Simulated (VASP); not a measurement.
Calculation: PBE GGA, VASP's PBE PAW potentials (set 64) (plane waves; VASP 6.6.1).

Input for VASP

INCAR:
```
SYSTEM  =  Ga32As31Ge
PREC  =  Normal; ENCUT  =  400; LREAL  =  Auto
LASPH  =  .TRUE.; ISYM  =  0; NELECT  =  256.0
EDIFF  =  1E-5; NELM  =  100; NELMIN  =  4
ALGO  =  Fast; LMAXMIX  =  4
ISMEAR  =  0; SIGMA  =  0.05
GGA  =  PE
IBRION  =  2; NSW  =  60; ISIF  =  2
EDIFFG  =  -0.03
LWAVE  =  .TRUE.; LCHARG  =  .FALSE.
```

### POSCAR
```
Ga32As31Ge
1.0
 11.5222104212   0.0000000000   0.0000000000
  0.0000000000  11.5222104212   0.0000000000
  0.0000000000   0.0000000000  11.5222104212
Ga As Ge
32 31 1
Direct
  0.5000000000   0.0000000000   0.0000000000
  0.7500000000   0.2500000000   0.0000000000
  0.7500000000   0.0000000000   0.2500000000
  0.0000000000   0.0000000000   0.0000000000
  0.2500000000   0.2500000000   0.0000000000
  0.5000000000   0.5000000000   0.0000000000
  0.7500000000   0.7500000000   0.0000000000
  0.2500000000   0.0000000000   0.2500000000
  0.4978500000   0.2461890000   0.2537800000
  0.7490360000   0.4989270000   0.2513410000
  0.5000000000   0.0000000000   0.5000000000
  0.7523860000   0.2483360000   0.5042320000
  0.7500000000   0.0000000000   0.7500000000
  0.0000000000   0.5000000000   0.0000000000
  0.2500000000   0.7500000000   0.0000000000
  0.0000000000   0.2500000000   0.2500000000
  0.2500000000   0.5000000000   0.2500000000
  0.5000000000   0.7500000000   0.2500000000
  0.0000000000   0.0000000000   0.5000000000
  0.2500000000   0.2500000000   0.5000000000
  0.4995300000   0.4975620000   0.5034130000
  0.7500000000   0.7500000000   0.5000000000
  0.2500000000   0.0000000000   0.7500000000
  0.5000000000   0.2500000000   0.7500000000
  0.7500000000   0.5000000000   0.7500000000
  0.0000000000   0.7500000000   0.2500000000
  0.0000000000   0.5000000000   0.5000000000
  0.2500000000   0.7500000000   0.5000000000
  0.0000000000   0.2500000000   0.7500000000
  0.2500000000   0.5000000000   0.7500000000
  0.5000000000   0.7500000000   0.7500000000
  0.0000000000   0.7500000000   0.7500000000
  0.6250000000   0.1250000000   0.1250000000
  0.8750000000   0.3750000000   0.1250000000
  0.8750000000   0.1250000000   0.3750000000
  0.1250000000   0.1250000000   0.1250000000
  0.3750000000   0.3750000000   0.1250000000
  0.6250000000   0.6250000000   0.1250000000
  0.8750000000   0.8750000000   0.1250000000
  0.3750000000   0.1250000000   0.3750000000
  0.8750000000   0.6250000000   0.3750000000
  0.6250000000   0.1250000000   0.6250000000
  0.8750000000   0.3750000000   0.6250000000
  0.8750000000   0.1250000000   0.8750000000
  0.1250000000   0.6250000000   0.1250000000
  0.3750000000   0.8750000000   0.1250000000
  0.1250000000   0.3750000000   0.3750000000
  0.3750000000   0.6250000000   0.3750000000
  0.6250000000   0.8750000000   0.3750000000
  0.1250000000   0.1250000000   0.6250000000
  0.3750000000   0.3750000000   0.6250000000
  0.6250000000   0.6250000000   0.6250000000
  0.8750000000   0.8750000000   0.6250000000
  0.3750000000   0.1250000000   0.8750000000
  0.6250000000   0.3750000000   0.8750000000
  0.8750000000   0.6250000000   0.8750000000
  0.1250000000   0.8750000000   0.3750000000
  0.1250000000   0.6250000000   0.6250000000
  0.3750000000   0.8750000000   0.6250000000
  0.1250000000   0.3750000000   0.8750000000
  0.3750000000   0.6250000000   0.8750000000
  0.6250000000   0.8750000000   0.8750000000
  0.1250000000   0.8750000000   0.8750000000
  0.6254130000   0.3791350000   0.3785160000
```

### KPOINTS
```
Automatic
0
G
  1 1 1
```

POTCAR, in this order: Ga As Ge (PBE.64 set). Program: vasp_gam.

The cell is charged, with a uniform compensating background. The supercell is sampled at Γ alone, which is coarse: total energies, pressure and levels can be off, energies of defects by several tenths of an eV.

Q: Estimate the energy per atom (σ→0).

A: 
| Quantity | Result |
|---|---|
| energy per atom (σ→0) | -384.8 kJ/mol of atoms |

File OSZICAR:
```
...
RMM:   4    -0.255278469648E+03   -0.68454E-07   -0.75997E-07    72   0.195E-03
   8 F= -.25527847E+03 E0= -.25526308E+03  d E =-.454062E-02
       N       E                     dE             d eps       ncg     rms          rms(c)
DAV:   1    -0.255279475362E+03   -0.10058E-02   -0.22357E-02   340   0.279E-01    0.606E-02
RMM:   2    -0.255279575292E+03   -0.99930E-04   -0.15808E-03   323   0.715E-02    0.220E-02
RMM:   3    -0.255279597377E+03   -0.22085E-04   -0.28532E-04   346   0.289E-02    0.131E-02
RMM:   4    -0.255279595964E+03    0.14130E-05   -0.28723E-05   207   0.104E-02
   9 F= -.25527960E+03 E0= -.25526418E+03  d E =-.112632E-02
```

The cell is a supercell with a defect, built from GaAs (zinc blende): Ge_As, charge -1. The run is not spin-polarised, so no state with unpaired spins was tried.
